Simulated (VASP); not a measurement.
# In2SbN (P-4m2) in VASP: notebook

Runs on In2SbN. Level: PBEsol. Tasks: single point.

Everything below comes from runs of VASP 6.6.1. Logs are shortened: lines on timing, memory, paths and dates and some standing lists are left out, and cuts for length are marked.

### 1 The cell of the first run

It takes space group P-4m2 (No. 115, tetragonal). The conventional cell has a = 3.853 Å, b = 3.853 Å, c = 6.459 Å, α = 90.00°, β = 90.00°, γ = 90.00°. N (site symmetry -4m2) has 4 In at 2.22 Å within 2.9 Å. In (site symmetry 2mm) has 2 N at 2.22 Å and 2 Sb at 2.87 Å within 2.9 Å. Sb (site symmetry -4m2) has 4 In at 2.87 Å and 4 Sb at 3.85 Å within 3.9 Å.

### 2 Single point, PBEsol

File INCAR:

```
SYSTEM = In2SbN
  ALGO = Normal
  EDIFF = 1E-6
  ENCUT = 600
  GGA = PS
  GGA_COMPAT = .FALSE.
  ISIF = 2
  ISMEAR = -1
  LASPH = .TRUE.
  LCHARG = .FALSE.
  LREAL = .FALSE.
  LWAVE = .FALSE.
  NBANDS = 26
  NELM = 120
  PREC = Accurate
  SIGMA = 0.02
```

File KPOINTS:

```
k-points
0
G
  3 3 3
  0 0 0
```

File POSCAR:

```
In2SbN
1.0
    3.8532434247      0.0000000000      0.0000000000
    0.0000000000      3.8532434247      0.0000000000
    0.0000000000      0.0000000000      6.4592854883
N In Sb
1 2 1
Direct
    0.0000000000      0.0000000000      0.0000000000
    0.0000000000      0.5000000000      0.8283746650
    0.5000000000      0.0000000000      0.1716253350
    0.5000000000      0.5000000000      0.5000000000
```

Potentials or basis: VASP PAW PBE potentials, release 64 (N, In_d, Sb).

Started as:

```
$ cat potpaw_PBE.64/N/POTCAR potpaw_PBE.64/In_d/POTCAR potpaw_PBE.64/Sb/POTCAR > POTCAR
$ mpirun -np 1 vasp_std > vasp.out
```

OUTCAR:

```text
SYSTEM = In2SbN
   EDIFF = 1E-6
   ENCUT = 600
   GGA = PS
   ISIF = 2
   ISMEAR = -1
   LASPH = .TRUE.
   LREAL = .FALSE.
   NELM = 120
   PREC = Accurate

 ion  position               nearest neighbor table
   1  0.000  0.000  0.000-   2 2.22   3 2.22   2 2.22   3 2.22
   2  0.000  0.500  0.828-   1 2.22   1 2.22   4 2.87   4 2.87   3 3.51   3 3.51   3 3.51   3 3.51

   3  0.500  0.000  0.172-   1 2.22   1 2.22   4 2.87   4 2.87   2 3.51   2 3.51   2 3.51   2 3.51

   4  0.500  0.500  0.500-   2 2.87   3 2.87   3 2.87   2 2.87

  LATTYP: Found a simple tetragonal cell.
 ALAT       =     3.8532434247
 C/A-ratio  =     1.6763242745

  Lattice vectors:

 A1 = (   3.8532434247,   0.0000000000,   0.0000000000)
 A2 = (   0.0000000000,   3.8532434247,   0.0000000000)
 A3 = (   0.0000000000,   0.0000000000,   6.4592854883)

Analysis of symmetry for initial positions (statically):
=====================================================================
 Subroutine PRICEL returns:
 Original cell was already a primitive cell.

 Routine SETGRP: Setting up the symmetry group for a
 simple tetragonal supercell.

 Subroutine GETGRP returns: Found  8 space group operations
 (whereof  8 operations were pure point group operations)
 out of a pool of 16 trial point group operations.

The static configuration has the point symmetry D_2d.

Analysis of symmetry for dynamics (positions and initial velocities):
=====================================================================
 Subroutine PRICEL returns:
 Original cell was already a primitive cell.

 Routine SETGRP: Setting up the symmetry group for a
 simple tetragonal supercell.

 Subroutine GETGRP returns: Found  8 space group operations
 (whereof  8 operations were pure point group operations)
 out of a pool of 16 trial point group operations.

The dynamic configuration has the point symmetry D_2d.

 Subroutine INISYM returns: Found  8 space group operations
 (whereof  8 operations are pure point group operations),
 and found     1 'primitive' translations

----------------------------------------------------------------------------------------

                                     Primitive cell

  volume of cell :      95.9041

  direct lattice vectors                    reciprocal lattice vectors
     3.853243425  0.000000000  0.000000000     0.259521626  0.000000000  0.000000000
     0.000000000  3.853243425  0.000000000     0.000000000  0.259521626  0.000000000
     0.000000000  0.000000000  6.459285488     0.000000000  0.000000000  0.154815885

  length of vectors
     3.853243425  3.853243425  6.459285488     0.259521626  0.259521626  0.154815885

  position of ions in fractional coordinates (direct lattice)
     0.000000000  0.000000000  0.000000000
     0.000000000  0.500000000  0.828374665
     0.500000000  0.000000000  0.171625335
     0.500000000  0.500000000  0.500000000

  ion indices of the primitive-cell ions
   primitive index   ion index
                 1           1
                 2           2
                 3           3
                 4           4

----------------------------------------------------------------------------------------

 KPOINTS: k-points

Automatic generation of k-mesh.
 Grid dimensions read from file:
 generate k-points for:    3    3    3

 Generating k-lattice:

  Cartesian coordinates                     Fractional coordinates (reciprocal lattice)
     0.086507209  0.000000000  0.000000000     0.333333333  0.000000000  0.000000000
     0.000000000  0.086507209  0.000000000     0.000000000  0.333333333  0.000000000
     0.000000000  0.000000000  0.051605295     0.000000000  0.000000000  0.333333333

  Length of vectors
     0.086507209  0.086507209  0.051605295

  Shift w.r.t. Gamma in fractional coordinates (k-lattice)
     0.000000000  0.000000000  0.000000000

 Subroutine IBZKPT returns following result:
 ===========================================

 Found      6 irreducible k-points:

 Following reciprocal coordinates:
            Coordinates               Weight
  0.000000  0.000000  0.000000      1.000000
  0.333333  0.000000  0.000000      4.000000
  0.333333  0.333333  0.000000      4.000000
  0.000000  0.000000  0.333333      2.000000
  0.333333  0.000000  0.333333      8.000000
  0.333333  0.333333  0.333333      8.000000
   k-points           NKPTS =      6   k-points in BZ     NKDIM =      6   number of bands    NBANDS=     26
   number of dos      NEDOS =    301   number of ions     NIONS =      4
   total plane-waves  NPLWV =  55296
   dimension x,y,z NGX =    32 NGY =   32 NGZ =   54
   dimension x,y,z NGXF=    64 NGYF=   64 NGZF=  108
   ions per type =               1   2   1
   NGX,Y,Z   is equivalent  to a cutoff of  13.81, 13.81, 13.90 a.u.
   NGXF,Y,Z  is equivalent  to a cutoff of  27.61, 27.61, 27.80 a.u.
 SYSTEM =  In2SbN
   PREC   = accura    normal or accurate (medium, high low for compatibility)
   ISTART =      0    job   : 0-new  1-cont  2-samecut
   ICHARG =      2    charge: 1-file 2-atom 10-const
   ISPIN  =      1    spin polarized calculation?
   LNONCOLLINEAR =      F non collinear calculations
   LSORBIT =      F    spin-orbit coupling
   LASPH  =      T    aspherical Exc in radial PAW
   ENCUT  =  600.0 eV  44.10 Ry    6.64 a.u.   7.70  7.70 12.90*2*pi/ulx,y,z
   NELM   =    120;   NELMIN=  2; NELMDL= -5     # of ELM steps
   EDIFF  = 0.1E-05   stopping-criterion for ELM
   LREAL  =      F    real-space projection
   EDIFFG = 0.1E-04   stopping-criterion for IOM
   NSW    =      0    number of steps for IOM
   IBRION =     -1    ionic relax: 0-MD 1-quasi-New 2-CG
   NFREE  =      0    steps in history (QN), initial steepest desc. (CG)
   ISIF   =      2    stress and relaxation
   ISYM   =      2    0-nonsym 1-usesym 2-fastsym
   POTIM  = 0.5000    time-step for ionic-motion
   TEBEG  =    0.0;   TEEND  =   0.0 temperature during run
   PSTRESS=    0.0 pullay stress
   NELECT =      36.0000    total number of electrons
   NUPDOWN=      -1.0000    fix difference up-down
   EMIN   =  10.00;   EMAX   =-10.00  energy-range for DOS
   EFERMI =   0.00;   METHOD = LEGACY
   ISMEAR =    -1;   SIGMA  =   0.02  broadening in eV -4-tet -1-fermi 0-gaus
   EFERMI_NEDOS =   21; number of points for ismear=-14 and -15
   IALGO  =     38    algorithm
   IMIX   =      4    mixing-type and parameters
     AMIX     =   0.40;   BMIX     =  1.00
     AMIX_MAG =   1.60;   BMIX_MAG =  1.00
  volume/ion in A,a.u.               =      23.98       161.80
  Fermi-wavevector in a.u.,A,eV,Ry     =   1.180946  2.231663 18.975126  1.394632
  Thomas-Fermi vector in A             =   2.317228
   LORBIT       =      0    0 simple, 1 ext, 2 COOP (PROOUT), +10 PAW based schemes
   GGA     = PS    functional components
   LHFCALC =     F    Hartree Fock is set to
   AEXX    =    0.0000 exact exchange contribution
   IVDW    =     0    specifies the selected vdW correction
   LEPSILON=     F    determine dielectric tensor
   LRPA    =     F    only Hartree local field effects (RPA)
 non-spin polarized calculation
  energy-cutoff  :      600.00
  volume of cell :       95.90
 maximum number of plane-waves:      3218
 NGX is ok and might be reduce to    32
   NGX = 15   NGY = 15   NGZ = 25

 number of electron      35.9999990 magnetization

 Free energy of the ion-electron system (eV)
  ---------------------------------------------------
  ext. energy  EPLUGINS =         0.00000000
  ---------------------------------------------------
  free energy    TOTEN  =       -18.02050544 eV

  energy without entropy =      -18.01558244  energy(sigma->0) =      -18.01804394

 E-fermi :   6.6076     XC(G=0):  -9.8310

 val. band max:        6.5925924681   @ k =   0.3333   0.0000   0.0000
 cond. band min:       6.6438329767   @ k =   0.0000   0.0000   0.0000
 fundamental gap:      0.0512405086
 Fermi energy:         6.6076365831

 k-point     1 :       0.0000    0.0000    0.0000
  band No.  band energies     occupation
      1      -9.2771      2.00000
      2      -8.2840      2.00000
      3      -8.2840      2.00000
      4      -8.2574      2.00000
      5      -8.1821      2.00000
      6      -8.1332      2.00000
[... 18 lines left out ...]
     25      12.4540      0.00000
     26      13.5286      0.00000

 k-point     2 :       0.3333    0.0000    0.0000
  band No.  band energies     occupation
      1      -9.2655      2.00000
      2      -8.3148      2.00000
      3      -8.2618      2.00000
      4      -8.2615      2.00000
      5      -8.1923      2.00000
      6      -8.1499      2.00000
[... 18 lines left out ...]
     25      13.5253      0.00000
     26      13.6488      0.00000

 k-point     3 :       0.3333    0.3333    0.0000
  band No.  band energies     occupation
      1      -9.2590      2.00000
      2      -8.3833      2.00000
      3      -8.2246      2.00000
      4      -8.2199      2.00000
      5      -8.2088      2.00000
      6      -8.0945      2.00000
[... 18 lines left out ...]
     25      13.0809      0.00000
     26      14.0387      0.00000

 k-point     4 :       0.0000    0.0000    0.3333
  band No.  band energies     occupation
      1      -9.2764      2.00000
      2      -8.2768      2.00000
      3      -8.2768      2.00000
      4      -8.2550      2.00000
      5      -8.2079      2.00000
      6      -8.1244      2.00000
[... 18 lines left out ...]
     25      11.7603      0.00000
     26      13.1048      0.00000

 k-point     5 :       0.3333    0.0000    0.3333
  band No.  band energies     occupation
      1      -9.2660      2.00000
      2      -8.3202      2.00000
      3      -8.2614      2.00000
      4      -8.2613      2.00000
      5      -8.1971      2.00000
      6      -8.1502      2.00000
[... 18 lines left out ...]
     25      12.9430      0.00000
     26      13.4728      0.00000

 k-point     6 :       0.3333    0.3333    0.3333
  band No.  band energies     occupation
      1      -9.2586      2.00000
      2      -8.3494      2.00000
      3      -8.2581      2.00000
      4      -8.2170      2.00000
      5      -8.2127      2.00000
      6      -8.0947      2.00000
[... 18 lines left out ...]
     25      12.3973      0.00000
     26      13.0649      0.00000

------------------------ aborting loop because EDIFF is reached ----------------------------------------

  FORCE on cell =-STRESS in cart. coord.  units (eV):
  Direction    XX          YY          ZZ          XY          YZ          ZX
  --------------------------------------------------------------------------------------
  -------------------------------------------------------------------------------------
  Total       -1.2192264     -1.2192264      2.4629760      0.0000000      0.0000000      0.0000000
  in kB      -20.3684312    -20.3684312     41.1465469      0.0000000      0.0000000      0.0000000
  external PRESSURE =       0.1365615 kB  Pullay stress =       0.0000000 kB

 VOLUME and BASIS-vectors are now :
 -----------------------------------------------------------------------------
  energy-cutoff  :      600.00
  volume of cell :       95.90
      direct lattice vectors                 reciprocal lattice vectors
     3.853243425  0.000000000  0.000000000     0.259521626  0.000000000  0.000000000
     0.000000000  3.853243425  0.000000000     0.000000000  0.259521626  0.000000000
     0.000000000  0.000000000  6.459285488     0.000000000  0.000000000  0.154815885

 POSITION                                       TOTAL-FORCE (eV/Angst)
 -----------------------------------------------------------------------------------
      0.00000      0.00000      0.00000         0.000000     -0.000000     -0.000000
      0.00000      1.92662      5.35071         0.000000     -0.000000      0.723218
      1.92662      0.00000      1.10858         0.000000     -0.000000     -0.723218
      1.92662      1.92662      3.22964         0.000000      0.000000     -0.000000
 -----------------------------------------------------------------------------------
    total drift:                                0.000000      0.000000      0.000000

  FREE ENERGIE OF THE ION-ELECTRON SYSTEM (eV)
  ---------------------------------------------------
  free  energy   TOTEN  =       -18.0205054372 eV

  energy  without entropy=      -18.0155824444  energy(sigma->0) =      -18.01804394
```

Wall time 32 s (1 thread of Intel Xeon (Emerald Rapids), shared host); peak memory 0.23 GiB.

What came out:

| Property | Result |
| --- | --- |
| Free energy | -18.0205 eV |
| Pressure | 0.0 GPa |
| Largest force | 0.723 eV/Å |
| Band gap on the k mesh | zero (bands 18 and 19 overlap by 0.26 eV) |

Forces in eV/Å, atoms in the order of the input:
```
N    0.000  0.000  0.000
In   0.000  0.000  0.723
In   0.000  0.000 -0.723
Sb   0.000  0.000  0.000
```

Stress tensor (GPa, compression positive):
```
-2.04  0.00  0.00
 0.00 -2.04  0.00
 0.00  0.00  4.11
```

Caveat: the k points lie up to 0.54 Å⁻¹ apart; semilocal functionals underestimate gaps, and a narrow one can read as zero; the PAW data sets were made with another functional, which shifts forces and pressure a little; spin-orbit coupling is left out, which moves the levels of the heavy elements.

### 3 Single point, PBEsol

File INCAR:

```
PREC = Accurate
ENCUT = 600
EDIFF = 1E-6
ISMEAR = 1
SIGMA = 0.5
LREAL = False
LASPH = True
NELM = 120
ALGO = Normal
ISIF = 2
LWAVE = False
LCHARG = False
GGA = PS
NBANDS = 26
GGA_COMPAT = False
```

File KPOINTS:

```
Automatic mesh
0
Gamma
  4 4 4
```

POSCAR is that of step 2.

Potentials or basis: VASP PAW PBE potentials, release 64 (N, In_d, Sb).

Started as:

```
$ cat potpaw_PBE.64/N/POTCAR potpaw_PBE.64/In_d/POTCAR potpaw_PBE.64/Sb/POTCAR > POTCAR
$ mpirun -np 1 vasp_std > vasp.out
```

It took 56 s on 1 thread of Intel Xeon (Emerald Rapids), shared host; peak memory 0.25 GiB.

It converged, with:

| Item | Value |
| --- | --- |
| Free energy | -18.1946 eV |
| Pressure | -1.0 GPa |
| Largest force | 0.283 eV/Å |
| Band gap on the k mesh | zero (bands 18 and 19 overlap by 1.24 eV) |

Forces on the atoms (eV/Å):
```
N    0.000  0.000  0.000
In   0.000  0.000  0.283
In   0.000  0.000 -0.283
Sb   0.000  0.000  0.000
```

Stress tensor (GPa, compression positive):
```
-1.61  0.00  0.00
 0.00 -1.61  0.00
 0.00  0.00  0.35
```

Levels at points of the mesh, in eV from the Fermi level:
```tsv
k point	band 16	band 17	band 18	band 19	band 20	band 21
(0.00, 0.00, 0.00)	-2.84	-1.60	0.11	0.11	2.53	2.62
(0.50, 0.00, 0.00)	-3.86	-3.01	0.43	0.71	1.37	2.07
(0.50, 0.50, 0.00)	-3.46	-3.46	-2.68	-0.81	0.94	0.94
(0.00, 0.00, 0.50)	-3.41	-0.25	-0.22	-0.22	1.55	3.40
(0.50, 0.00, 0.50)	-2.53	-2.48	-1.14	0.51	0.81	3.20
(0.50, 0.50, 0.50)	-3.85	-3.83	-3.83	1.75	1.75	2.27
```

Caveat: the k points lie up to 0.41 Å⁻¹ apart, too coarse for converged energies and pressures of a metal; the PAW data sets were made with another functional, which shifts forces and pressure a little; spin-orbit coupling is left out, which moves the levels of the heavy elements.

The gap in the log of VASP goes by the Fermi energy; the results here count the filled bands.